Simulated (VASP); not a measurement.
All values below come from exact exchange on PBE orbitals, VASP's PBE PAW potentials (set 64) (plane waves; VASP).

VASP input:

File KPOINTS:
```
Automatic mesh
0
Gamma
4 4 4
0 0 0
```

### POSCAR
```
BP
1.0
  0.0000000000   2.3289870000   2.3289870000
  2.3289870000   0.0000000000   2.3289870000
  2.3289870000   2.3289870000   0.0000000000
B P
1 1
Direct
  0.0000000000   0.0000000000   0.0000000000
  0.2500000000   0.2500000000   0.2500000000
```

### INCAR
```
! general
SYSTEM   = BP
PREC     = Normal
ENCUT    = 500
LREAL    = .False.   ! projection in real space or not
LASPH    = .True.   ! aspherical one-centre terms
ISYM     = 3

! electronic loop
EDIFF    = 1E-8   ! SCF stop (eV)
NELM     = 1
ALGO     = Eigenval

! smearing
ISMEAR   = 0
SIGMA    = 0.01   ! width (eV)

! functional
GGA      = PE
AGGAC    = 0.0
ALDAC    = 0.0
LHFCALC  = .True.
AEXX     = 1.0
PRECFOCK = Normal

! output
LWAVE    = .False.
LCHARG   = .False.
```

POTCAR, in this order: B_GW P_GW (PBE.64 set). Program: vasp_std. Read from the step before: WAVECAR.

Output

File OUTCAR:
```
 ion  position               nearest neighbor table
   1  0.000  0.000  0.000-   2 2.02   2 2.02   2 2.02   2 2.02
   2  0.250  0.250  0.250-   1 2.02   1 2.02   1 2.02   1 2.02
  LATTYP: Found a face centered cubic cell.
 ALAT       =     4.6579740000
 Subroutine PRICEL returns:
 Original cell was already a primitive cell.
 Subroutine GETGRP returns: Found 24 space group operations
The static configuration has the point symmetry T_d .
The dynamic configuration has the point symmetry T_d .
 Subroutine INISYM returns: Found 24 space group operations
 Subroutine IBZKPT returns following result:
 Found      8 irreducible k-points:

 Following reciprocal coordinates:
            Coordinates               Weight
  0.000000  0.000000  0.000000      1.000000
  0.250000  0.000000  0.000000      8.000000
  0.500000  0.000000  0.000000      4.000000
  0.250000  0.250000  0.000000      6.000000
  0.500000  0.250000  0.000000     24.000000
 -0.250000  0.250000  0.000000     12.000000
  0.500000  0.500000  0.000000      3.000000
 -0.250000  0.500000  0.250000      6.000000
 Subroutine IBZKPT_HF returns following result:
   k-points           NKPTS =      8   k-points in BZ     NKDIM =     64   number of bands    NBANDS=      8
   number of dos      NEDOS =    301   number of ions     NIONS =      2
   total plane-waves  NPLWV =   5832
   dimension x,y,z NGX =    18 NGY =   18 NGZ =   18
   dimension x,y,z NGXF=    36 NGYF=   36 NGZF=   36
   ions per type =               1   1
   PREC   = normal    normal or accurate (medium, high low for compatibility)
   ISTART =      1    job   : 0-new  1-cont  2-samecut
   ICHARG =      0    charge: 1-file 2-atom 10-const
   ISPIN  =      1    spin polarized calculation?
   LNONCOLLINEAR =      F non collinear calculations
   LSORBIT =      F    spin-orbit coupling
   INIWAV =      1    electr: 0-lowe 1-rand  2-diag
   ENCUT  =  500.0 eV  36.75 Ry    6.06 a.u.   6.01  6.01  6.01*2*pi/ulx,y,z
   NELM   =      1;   NELMIN=  2; NELMDL=  0     # of ELM steps
...
```

### OSZICAR
```
       N       E                     dE             d eps       ncg     rms          rms(c)
EIG:   1    -0.209267680484E+02   -0.20927E+02    0.00000E+00     0   0.000E+00
   1 F= -.20926768E+02 E0= -.20926768E+02  d E =-.118293E-70
```

**OUTCAR**
```
------------------------ aborting loop because EDIFF is reached ----------------------------------------
  volume of cell :       25.27
      direct lattice vectors                 reciprocal lattice vectors
     0.000000000  2.328987000  2.328987000    -0.214685612  0.214685612  0.214685612
     2.328987000  0.000000000  2.328987000     0.214685612 -0.214685612  0.214685612
     2.328987000  2.328987000  0.000000000     0.214685612  0.214685612 -0.214685612
  FREE ENERGIE OF THE ION-ELECTRON SYSTEM (eV)
  ---------------------------------------------------
  free  energy   TOTEN  =       -20.9267680484 eV

  energy  without entropy=      -20.9267680484  energy(sigma->0) =      -20.92676805

  exchange ACFDT corr.  =         0.00000000  see jH, gK, PRB 81, 115126
```
(Selected blocks of OUTCAR.)

The energy is the Hartree–Fock energy evaluated once on fixed PBE orbitals; it holds no correlation energy.

The compound is BP in the zinc blende structure. This cell is one point of a volume scan, at 1.08 of the reference volume. The k-mesh is coarse (spacing up to 0.58 per Å, 2π included), so the numbers may not be converged in it.
